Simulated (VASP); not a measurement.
# IF: screened Coulomb integrals of an active space by constrained RPA: how much room the molecule needs

IF, molecule in box, 2 atoms in the cell. PBE, constrained RPA for the effective Coulomb interaction; PAW potentials F_GW, I_GW (PBE set).

| Room added around the molecule (Å) | Empty bands asked for | Screened Coulomb integral, mean over all pairs of target states (eV) | Bare Coulomb integral, mean over all pairs (eV) |
|---|---|---|---|
| 5 | 52 | 6.43 | 10.23 |
| 7 | 131 | ? | ? |
| 9 | 266 | 7.88 | 9.56 |
| 11 | 470 | 7.91 | 9.50 |

What would be expected in the open row?

Answer: Screened Coulomb integral, mean over all pairs of target states (eV): 7.76, Bare Coulomb integral, mean over all pairs (eV): 9.72.

Limits: bands 6 and 7 have equal energies, and equal levels are mixed arbitrarily, so single integrals with them aren't fixed.

## Input of the first row

INCAR.step1:
```
SYSTEM = IF
ENCUT    = 490            ! plane-wave cutoff, eV
PREC     = Accurate       ! precision mode
ISMEAR   = -1             ! smearing method
SIGMA    = 0.02           ! smearing width, eV
LASPH    = .TRUE.         ! aspherical terms in the spheres
EDIFF    = 1E-7           ! SCF threshold, eV
GGA      = PE             ! functional
ALGO     = Normal         ! electronic algorithm
NELM     = 150            ! most SCF steps
LWAVE    = .TRUE.         ! write WAVECAR
LCHARG   = .FALSE.        ! write CHGCAR
```

INCAR.step2, as INCAR.step1 but for:
```
- NELM = 150
+ NELM = 40
+ NELMIN = 12
+ NBANDS = 59
+ LOPTICS = .TRUE.
```

INCAR.step3:
```
SYSTEM = IF
ENCUT    = 490            ! plane-wave cutoff, eV
PREC     = Accurate       ! precision mode
ISMEAR   = -1             ! smearing method
SIGMA    = 0.02           ! smearing width, eV
LASPH    = .TRUE.         ! aspherical terms in the spheres
GGA      = PE             ! functional
ALGO     = CRPA           ! electronic algorithm
NBANDS   = 64             ! bands
ENCUTGW  = 80             ! cutoff of the response function
PRECFOCK = Fast         
LOCALIZED_BASIS= BLOCH        
LWAVE    = .FALSE.        ! write WAVECAR
LCHARG   = .FALSE.        ! write CHGCAR
NCRPA_BANDS= 6 7 8        
NTARGET_STATES= 6 7 8         
```

KPOINTS:
```
k-points
0
Gamma
  1 1 1
```

POSCAR:
```
IF
1.0
    5.0000000000      0.0000000000      0.0000000000
    0.0000000000      5.0000000000      0.0000000000
    0.0000000000      0.0000000000      6.9100000000
F I
1 1
Direct
    0.5000000000      0.5000000000      0.3618119300
    0.5000000000      0.5000000000      0.6381880700
```

Commands (each step's output is kept before the next begins):
```
cat potpaw_PBE.64/F_GW/POTCAR potpaw_PBE.64/I_GW/POTCAR > POTCAR
cp INCAR.step1 INCAR
mpirun -np 8 vasp_std > vasp.out
cp INCAR.step2 INCAR
mpirun -np 8 vasp_std > vasp.out
cp INCAR.step3 INCAR
mpirun -np 8 vasp_std > vasp.out
```

VASP 6.6.1 took 7.6 s on 8 cores (Intel Xeon Platinum 8488C (Sapphire Rapids)), a shared host.
